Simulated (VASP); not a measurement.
Data:

```yaml
crystal:
  lattice:
    - [2.30758, -3.99685, 0.00000]
    - [2.30758, 3.99685, 0.00000]
    - [0.00000, 0.00000, 7.54425]
  atoms:
    - { symbol: Ag, position: [0.66667, 0.33333, 0.50009] }
    - { symbol: Ag, position: [0.33333, 0.66667, 0.00009] }
    - { symbol: I, position: [0.66667, 0.33333, 0.87491] }
    - { symbol: I, position: [0.33333, 0.66667, 0.37491] }
```

Computed with optB86b-vdW, VASP's PBE PAW potentials (set 64) (plane waves; VASP). Settings: 520 eV cut-off, 6×6×4 Γ-centred mesh, tetrahedra with Blöchl corrections, potentials Ag I.

Unless said otherwise, spin-orbit coupling is left out, though it shifts the bands of the heavy elements here.

**Question.** Tabulate the total density of states (states/eV per cell) against energy (eV; zero at the valence-band maximum or, without a gap, the Fermi level).

**Answer.** 
(E (eV), DOS (states/eV)): (-9.95, 0.00); (-9.61, 0.00); (-9.16, 0.00); (-8.82, 0.00); (-8.48, 0.00); (-8.03, 0.00); (-7.69, 0.00); (-7.35, 0.00); (-7.01, 0.00); (-6.55, 0.00); (-6.21, 0.00); (-5.87, 0.00); (-5.42, 0.00); (-5.08, 0.00); (-4.74, 0.00); (-4.29, 6.28); (-3.95, 26.1); (-3.61, 0.69); (-3.16, 2.11); (-2.82, 2.58); (-2.48, 4.79); (-2.14, 3.09); (-1.68, 5.36); (-1.34, 3.89); (-1.00, 8.04); (-0.55, 3.15); (-0.21, 1.10); (0.13, 0.00); (0.58, 0.00); (0.92, 0.00); (1.26, 0.00); (1.72, 0.04); (2.06, 0.13); (2.40, 0.31); (2.74, 0.69); (3.19, 2.68); (3.53, 3.83); (3.87, 2.76); (4.32, 0.17); (4.66, 0.60)
Within 2 eV below the valence-band maximum the largest weight inside VASP's projection spheres is Ag d, then I p.

The compound is AgI in the wurtzite structure. It was relaxed first.
